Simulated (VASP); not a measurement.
# Settings for W: surface energy

W, slab, 8 atoms in the cell. PBE; PAW potentials W_sv (PBE set). VASP 6.6.1.

Wanted: surface energy within 0.02 J/m²; top spacing change within 0.8 % of the bulk spacing; face levels within 0.05 eV.

Crystal: W, Im-3m; Vacuum (Å): 12; k-point spacing in the plane (1/Å): 0.25; Face: (1 1 0).

Face levels: vacuum level at each face, counted from the Fermi level.

The series start from free planes on each face: 2; EDIFFG: -0.02; SCF threshold EDIFF (eV): 1e-6; ionic algorithm: IBRION 2; LREAL: .FALSE.; Cutoff ENCUT (eV): 290; atomic planes: 4. Each series keeps the choices made before it, and each single choice may use up half of a tolerance. Times cover all steps of a run.

## Free planes on each face

| Free planes on each face | Surface energy (J/m²) | Top spacing change (% of the bulk spacing) | Face levels, largest deviation (eV) | Time (s) |
|---|---|---|---|---|
| 1 | 3.282 | -3.38 | 0.003 | 84 |
| all (reference) | 3.281 | -3.43 | 0.000 | 111 |

Chosen: 1, the loosest value from which every tighter one stays within half of the tolerance.

## EDIFFG

| EDIFFG | Surface energy (J/m²) | Top spacing change (% of the bulk spacing) | Face levels, largest deviation (eV) | Time (s) |
|---|---|---|---|---|
| -0.1 | 3.282 | -3.17 | 0.009 | 71 |
| -0.05 | 3.282 | -3.17 | 0.009 | 81 |
| -0.02 | 3.282 | -3.38 | 0.000 | 84 |
| -0.01 | 3.282 | -3.38 | 0.000 | 80 |
| -0.005 (reference) | 3.282 | -3.38 | 0.000 | 85 |

Chosen: -0.1.

## SCF threshold EDIFF (eV)

| SCF threshold EDIFF (eV) | Surface energy (J/m²) | Top spacing change (% of the bulk spacing) | Face levels, largest deviation (eV) | Time (s) |
|---|---|---|---|---|
| 0.0001 | 3.283 | -2.89 | 0.005 | 46 |
| 1e-5 | 3.282 | -3.17 | 0.002 | 58 |
| 1e-6 | 3.282 | -3.17 | 0.001 | 71 |
| 1e-7 (reference) | 3.282 | -3.18 | 0.000 | 72 |

Chosen: 0.0001.

## Ionic algorithm

| Ionic algorithm | Surface energy (J/m²) | Top spacing change (% of the bulk spacing) | Face levels, largest deviation (eV) | Time (s) |
|---|---|---|---|---|
| IBRION 2 | 3.283 | -2.89 | 0.000 | 46 |
| IBRION 1 | 3.282 | -3.38 | 0.016 | 49 |
| IBRION 1, MAXMIX 40 | 3.282 | -3.49 | 0.019 | 47 |
| IBRION 2, POTIM 0.2 | 3.282 | -3.29 | 0.006 | 65 |
| IBRION 3 | 3.282 | -3.50 | 0.013 | 53 |

Chosen: IBRION 2; no other choice that stays within half of the tolerance saves 30 % of the time.

## LREAL

| LREAL | Surface energy (J/m²) | Top spacing change (% of the bulk spacing) | Face levels, largest deviation (eV) | Time (s) |
|---|---|---|---|---|
| .FALSE. | 3.283 | -2.89 | 0.000 | 46 |
| Auto | 3.283 | -2.88 | 0.000 | 74 |

Chosen: .FALSE..

## Cutoff ENCUT (eV)

| Cutoff ENCUT (eV) | Surface energy (J/m²) | Top spacing change (% of the bulk spacing) | Face levels, largest deviation (eV) | Time (s) |
|---|---|---|---|---|
| 220 | 3.285 | -2.93 | 0.005 | 37 |
| 260 | 3.282 | -2.94 | 0.003 | 38 |
| 290 | 3.283 | -2.89 | 0.000 | 46 |
| 340 (reference) | 3.284 | -2.86 | 0.000 | 70 |

Chosen: 220.

## Atomic planes

| Atomic planes | Surface energy (J/m²) | Top spacing change (% of the bulk spacing) | Face levels, largest deviation (eV) | Time (s) |
|---|---|---|---|---|
| 3 | 3.365 | -3.22 | 0.061 | 28 |
| 4 | 3.285 | -2.93 | 0.039 | 37 |
| 6 | 3.296 | -3.99 | 0.011 | 70 |
| 8 (reference) | 3.307 | -3.82 | 0.000 | 163 |

Chosen: 8; the next looser run is off by more than half of the tolerance, so convergence isn't shown beyond this value.

## All choices together

| Input | Surface energy (J/m²) | Top spacing change (% of the bulk spacing) | Face levels, largest deviation (eV) | Time (s) |
|---|---|---|---|---|
| program defaults, thin vacuum, coarse mesh (naive) | 3.428 | -3.09 | 0.173 | 9.0 |
| chosen settings | 3.307 | -3.82 | 0.021 | 163 |
| reference settings throughout | 3.300 | -3.79 | 0.000 | 942 |

The chosen settings stay within the tolerance of the reference run, but the reference itself isn't shown to be converged in: atomic planes.

Values of the reference run: Face levels: 4.797, 4.797 eV.

## The input

INCAR.step1:
```
PREC     = Accurate       # precision mode
ENCUT    = 220            # plane-wave cutoff, eV
EDIFF    = 1E-4           # SCF threshold, eV
ISMEAR   = 1              # smearing method
SIGMA    = 0.1            # smearing width, eV
LREAL    = False          # projectors in reciprocal space
LASPH    = True           # aspherical terms in the spheres
ALGO     = Normal         # electronic algorithm
NELM     = 120            # most SCF steps
LWAVE    = False          # write WAVECAR
LCHARG   = False          # write CHGCAR
GGA      = PE             # functional
KPAR     = 4             
```

INCAR.step3, as INCAR.step1 but for:
```
+ LVHAR = True
+ LVACPOTAV = True
+ LDIPOL = True
+ IDIPOL = 3
+ DIPOL = 0.5 0.5 0.5
+ IBRION = 2
+ NSW = 80
+ EDIFFG = -0.1
+ ISIF = 2
```

KPOINTS.step1:
```
Automatic mesh
0
Gamma
  10 10 24
  0 0 0
```

KPOINTS.step2:
```
Automatic mesh
0
Gamma
  10 10 1
  0 0 0
```

POSCAR.step1:
```
W
1.0
    2.7562534701      0.0000000000      0.0000000000
   -0.9187511567      2.5986206925      0.0000000000
    0.9187511567      1.2993103462      2.2504715346
W
1
Direct
    0.0000000000      0.0000000000      0.0000000000
```

POSCAR.step2:
```
W
1.0
    2.7562534701      0.0000000000      0.0000000000
   -0.9187511567      2.5986206925      0.0000000000
    0.0000000000      0.0000000000     27.7533007407
W
8
Direct
    0.2500000000      0.2500000000      0.2161905013
    0.7500000000      0.7500000000      0.2972789295
    0.2500000000      0.2500000000      0.3783673577
    0.7500000000      0.7499999999      0.4594557859
    0.2500000000      0.2499999999      0.5405442141
    0.7500000000      0.7499999999      0.6216326423
    0.2500000000      0.2499999999      0.7027210705
    0.7500000000      0.7499999999      0.7838094987
```

POSCAR.step3:
```
W
1.0
    2.7562534701      0.0000000000      0.0000000000
   -0.9187511567      2.5986206925      0.0000000000
    0.0000000000      0.0000000000     27.7533007407
W
8
Selective dynamics
Direct
    0.2500000000      0.2500000000      0.2161905013  T T T
    0.7500000000      0.7500000000      0.2972789295  F F F
    0.2500000000      0.2500000000      0.3783673577  F F F
    0.7500000000      0.7499999999      0.4594557859  F F F
    0.2500000000      0.2499999999      0.5405442141  F F F
    0.7500000000      0.7499999999      0.6216326423  F F F
    0.2500000000      0.2499999999      0.7027210705  F F F
    0.7500000000      0.7499999999      0.7838094987  T T T
```

Commands (each step's output is kept before the next begins):
```
cat potpaw_PBE.64/W_sv/POTCAR > POTCAR
cp INCAR.step1 INCAR
cp KPOINTS.step1 KPOINTS
cp POSCAR.step1 POSCAR
mpirun -np 4 vasp_std > vasp.out
rm WAVECAR CHG
cp KPOINTS.step2 KPOINTS
cp POSCAR.step2 POSCAR
mpirun -np 4 vasp_std > vasp.out
rm WAVECAR CHG
cp INCAR.step3 INCAR
cp POSCAR.step3 POSCAR
mpirun -np 4 vasp_std > vasp.out
```

The chosen input took VASP 6.6.1 163 s on 4 cores (Intel Xeon Platinum 8259CL @ 2.50GHz (Skylake/Cascade Lake)), a shared host.

## An input that fails: too few ionic steps

It ends without the result that was asked for.

Changes against the starting input:
```
(step 3)
- NSW = 80
+ NSW = 2
```
